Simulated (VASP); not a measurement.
These are PBEsol GGA, VASP's PBE PAW potentials (set 64) (plane waves; VASP 6.6.1) values and carry that method's errors.

A VASP calculation is set up with these files.

INCAR:
```
SYSTEM = WO3
PREC = Accurate; ENCUT = 520; LREAL = .FALSE.
LASPH = .TRUE.; NBANDS = 114
EDIFF = 1E-7; NELM = 100; ALGO = Normal
LMAXMIX = 6
ISMEAR = 0; SIGMA = 0.01
GGA = PS
LWAVE = .FALSE.; LCHARG = .FALSE.; NEDOS = 1001
LOPTICS = .TRUE.; CSHIFT = 0.1
```

### POSCAR
```
WO3
10.6714450
  0.4999999897   0.0000000000   0.0000000000
  0.0000000000   0.4999999897   0.0000000000
  0.0000000000   0.0000000000   0.3671630032
W O
2 6
Cartesian
  0.2499999948   0.0000000000   0.3451376628
  0.0000000000   0.2499999948   0.0220253403
  0.2499999948   0.0000000000   0.1791322397
  0.0000000000   0.2499999948   0.1880307635
  0.1249999974   0.1249999974   0.3671630032
  0.1249999974   0.3749999923   0.0000000000
  0.3749999923   0.3749999923   0.3671630032
  0.3749999923   0.1249999974   0.3671630032
```

File KPOINTS:
```
kpoints
0
G
  10 10 13
0 0 0
```

POTCAR, in this order: W_sv O (PBE.64 set). Program: vasp_std.

The dielectric response may not be converged in the k-mesh; for small gaps it tends to come out too large.

Task: What does the run give for the energy per atom (σ→0)?

Result: 
```json
{
  "energy per atom (σ→0)": "-9.513 eV/atom"
}
```

**OSZICAR**
```
...
DAV:  11    -0.761009216817E+02   -0.78748E-05   -0.14954E-03 36502   0.151E-01    0.120E-01
DAV:  12    -0.761010873754E+02   -0.16569E-03   -0.13224E-04 38590   0.460E-02    0.322E-02
DAV:  13    -0.761011857457E+02   -0.98370E-04   -0.38485E-05 36642   0.176E-02    0.388E-02
DAV:  14    -0.761011971125E+02   -0.11367E-04   -0.40248E-06 39176   0.873E-03    0.142E-02
DAV:  15    -0.761011986625E+02   -0.15500E-05   -0.94143E-07 36480   0.378E-03    0.218E-03
DAV:  16    -0.761011987364E+02   -0.73902E-07   -0.45656E-08 35976   0.711E-04
   1 F= -.76101199E+02 E0= -.76101199E+02  d E =-.621512E-61
 imaginary and real dielectric function
```

The structure comes from a computed database's WO3 entry (P4/nmm); how it stands against other phases isn't given here. It was relaxed first.
